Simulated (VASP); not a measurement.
Calculation: PBE GGA, VASP's PBE PAW potentials (set 64) (plane waves; VASP 6.6.1).

A VASP calculation is set up with these files.

POSCAR:
```
PtC
1
    0.0000000000     2.2325749456     2.2325749456
    2.2325749456     0.0000000000     2.2325749456
    2.2325749456     2.2325749456     0.0000000000
Pt C
1 1
Direct
  0.0000000000   0.0000000000   0.0000000000
  0.5000000000   0.5000000000   0.5000000000
```

### KPOINTS
```
k-points along high-symmetry lines
15
Line-mode
Reciprocal
  0.000000   0.000000   0.000000 ! GAMMA
  0.500000   0.000000   0.500000 ! X

  0.500000   0.000000   0.500000 ! X
  0.625000   0.250000   0.625000 ! U

  0.375000   0.375000   0.750000 ! K
  0.000000   0.000000   0.000000 ! GAMMA

  0.000000   0.000000   0.000000 ! GAMMA
  0.500000   0.500000   0.500000 ! L

  0.500000   0.500000   0.500000 ! L
  0.500000   0.250000   0.750000 ! W

  0.500000   0.250000   0.750000 ! W
  0.500000   0.000000   0.500000 ! X
```

### INCAR
```
! general
SYSTEM   =  PtC
PREC     =  Accurate
ENCUT    =  520
LREAL    =  .False.   ! projection in real space or not
LASPH    =  .True.   ! aspherical one-centre terms
ICHARG   =  11   ! fixed density

! electronic loop
EDIFF    =  1E-7   ! SCF stop (eV)
NELM     =  100
ALGO     =  Normal
LMAXMIX  =  6

! smearing
ISMEAR   =  0   ! Gaussian
SIGMA    =  0.05

! functional
GGA      =  PE   ! PBE

! output
LWAVE    =  .False.
LCHARG   =  .False.
LORBIT   =  11
```

POTCAR, in this order: Pt C (PBE.64 set). Program: vasp_std. Read from the step before: CHGCAR.

The run wrote:

OUTCAR:
```
 ion  position               nearest neighbor table
   1  0.000  0.000  0.000-   2 2.23   2 2.23   2 2.23   2 2.23   2 2.23   2 2.23
   2  0.500  0.500  0.500-   1 2.23   1 2.23   1 2.23   1 2.23   1 2.23   1 2.23
  LATTYP: Found a face centered cubic cell.
 ALAT       =     4.4651498912
 Subroutine PRICEL returns:
 Original cell was already a primitive cell.
 Subroutine GETGRP returns: Found 48 space group operations
The static configuration has the point symmetry O_h .
The dynamic configuration has the point symmetry O_h .
 Subroutine INISYM returns: Found 48 space group operations
   k-points           NKPTS =     90   k-points in BZ     NKDIM =     90   number of bands    NBANDS=     11
   number of dos      NEDOS =    301   number of ions     NIONS =      2
   total plane-waves  NPLWV =  13824
   dimension x,y,z NGX =    24 NGY =   24 NGZ =   24
   dimension x,y,z NGXF=    48 NGYF=   48 NGZF=   48
   ions per type =               1   1
   PREC   = accura    normal or accurate (medium, high low for compatibility)
   ISTART =      0    job   : 0-new  1-cont  2-samecut
   ICHARG =     11    charge: 1-file 2-atom 10-const
   ISPIN  =      1    spin polarized calculation?
   LNONCOLLINEAR =      F non collinear calculations
   LSORBIT =      F    spin-orbit coupling
   INIWAV =      1    electr: 0-lowe 1-rand  2-diag
   ENCUT  =  520.0 eV  38.22 Ry    6.18 a.u.   5.87  5.87  5.87*2*pi/ulx,y,z
   NELM   =    100;   NELMIN=  2; NELMDL= -5     # of ELM steps
   EDIFF  = 0.1E-06   stopping-criterion for ELM
   LREAL  =      F    real-space projection
   NLSPLINE    = F    spline interpolate recip. space projectors
   LMAXMIX     =    6 max onsite mixed and CHGCAR
   VOSKOWN=      0    Vosko Wilk Nusair interpolation
   EDIFFG = 0.1E-05   stopping-criterion for IOM
   NSW    =      0    number of steps for IOM
   NBLOCK =      1;   KBLOCK =      1    inner block; outer block
   IBRION =     -1    ionic relax: 0-MD 1-quasi-New 2-CG
   NFREE  =      0    steps in history (QN), initial steepest desc. (CG)
   ISIF   =      2    stress and relaxation
   ISYM   =      2    0-nonsym 1-usesym 2-fastsym
   TEIN   =    0.0    initial temperature
   TEBEG  =    0.0;   TEEND  =   0.0 temperature during run
   SMASS  =  -3.00    Nose mass-parameter (am)
   PSTRESS=    0.0 pullay stress
   NELECT =      14.0000    total number of electrons
   EFERMI =   0.00;   METHOD = LEGACY
   ISMEAR =     0;   SIGMA  =   0.05  broadening in eV -4-tet -1-fermi 0-gaus
   IALGO  =     38    algorithm
   LDIAG  =      T    sub-space diagonalisation (order eigenvalues)
   IMIX   =      4    mixing-type and parameters
     AMIX     =   0.40;   BMIX     =  1.00
     AMIX_MAG =   1.60;   BMIX_MAG =  1.00
     AMIN     =   0.10
   GGA     = PE    functional components
   VOSKOWN =     0    Vosko Wilk Nusair interpolation
   LHFCALC =     F    Hartree Fock is set to
   LHFONE  =     F    Hartree Fock one center treatment
   AEXX    =    0.0000 exact exchange contribution
   IVDW    =     0    specifies the selected vdW correction
   LEPSILON=     F    determine dielectric tensor
   LRPA    =     F    only Hartree local field effects (RPA)
  energy-cutoff  :      520.00
  volume of cell :       22.26
      direct lattice vectors                 reciprocal lattice vectors
     0.000000000  2.232574946  2.232574946    -0.223956647  0.223956647  0.223956647
     2.232574946  0.000000000  2.232574946     0.223956647 -0.223956647  0.223956647
     2.232574946  2.232574946  0.000000000     0.223956647  0.223956647 -0.223956647
 k-point     1 :   0.0000 0.0000 0.0000  plane waves:     609
 k-point     2 :   0.0357 0.0000 0.0357  plane waves:     605
 k-point     3 :   0.0714 0.0000 0.0714  plane waves:     589
 k-point     4 :   0.1071 0.0000 0.1071  plane waves:     593
 k-point     5 :   0.1429 0.0000 0.1429  plane waves:     593
 k-point     6 :   0.1786 0.0000 0.1786  plane waves:     584
 k-point     7 :   0.2143 0.0000 0.2143  plane waves:     584
 k-point     8 :   0.2500 0.0000 0.2500  plane waves:     592
 k-point     9 :   0.2857 0.0000 0.2857  plane waves:     592
 k-point    10 :   0.3214 0.0000 0.3214  plane waves:     600
...
```

### OSZICAR
```
       N       E                     dE             d eps       ncg     rms          rms(c)
DAV:   1     0.587221509285E+02    0.58722E+02   -0.74341E+03  2028   0.119E+03
DAV:   2    -0.885182253323E+01   -0.67574E+02   -0.62995E+02  2208   0.227E+02
DAV:   3    -0.105722309958E+02   -0.17204E+01   -0.16927E+01  2276   0.355E+01
DAV:   4    -0.105842773071E+02   -0.12046E-01   -0.12040E-01  2267   0.339E+00
DAV:   5    -0.105843969556E+02   -0.11965E-03   -0.11964E-03  2321   0.340E-01
DAV:   6    -0.105843985308E+02   -0.15753E-05   -0.15751E-05  2271   0.391E-02
DAV:   7    -0.105843985560E+02   -0.25171E-07   -0.25163E-07  2222   0.500E-03
   1 F= -.10584399E+02 E0= -.10582286E+02  d E =-.422521E-02
```

### OUTCAR
```
 val. band max:       10.1188353094   @ k =   0.3571   0.0000   0.3571

 cond. band min:      10.1591239698   @ k =   0.0268   0.0268   0.0536



 k-point     1 :       0.0000    0.0000    0.0000
  band No.  band energies     occupation
      1      -4.3700      2.00000
      2       6.1344      2.00000
      3       6.1344      2.00000
      4       6.1344      2.00000
      5       6.8170      2.00000
      6       6.8170      2.00000
      7      10.1610      0.47442
      8      10.1610      0.47442
      9      10.1610      0.47440
     10      16.3364      0.00000
     11      22.6390      0.00000

 k-point     2 :       0.0357    0.0000    0.0357
  band No.  band energies     occupation
      1      -4.3315      2.00000
      2       6.1096      2.00000
      3       6.1323      2.00000
      4       6.1323      2.00000
      5       6.6250      2.00000
      6       6.8277      2.00000
      7      10.1913      0.11574
      8      10.1913      0.11574
      9      10.3206      0.00000
     10      16.4402      0.00000
     11      22.6832      0.00000

 k-point     3 :       0.0714    0.0000    0.0714
  band No.  band energies     occupation
      1      -4.2177      2.00000
      2       6.0372      2.00000
      3       6.1291      2.00000
      4       6.1291      2.00000
      5       6.1519      2.00000
      6       6.8596      2.00000
      7      10.2761      0.00007
      8      10.2761      0.00007
      9      10.6984      0.00000
     10      16.7455      0.00000
     11      22.8115      0.00000

 k-point     4 :       0.1071    0.0000    0.1071
  band No.  band energies     occupation
      1      -4.0333      2.00000
      2       5.5605      2.00000
      3       5.9229      2.00000
      4       6.1324      2.00000
      5       6.1324      2.00000
      6       6.9113      2.00000
      7      10.3976      0.00000
      8      10.3976      0.00000
      9      11.1417      0.00000
     10      17.2284      0.00000
...
```

The density is held fixed in this step, so its total energy and stress have no physical meaning. The printed band maximum and minimum don't mark a gap: PtC is a metal here, with partly filled bands, and the occupations rest on a Fermi level found from the k-points of the path alone. Unless said otherwise, spin-orbit coupling is left out, though it shifts the bands of the heavy elements here.

The structure was generated: PtC was put into the rock salt type (Fm-3m), which need not be its known phase. It was relaxed first, which changed the volume by -7 %.
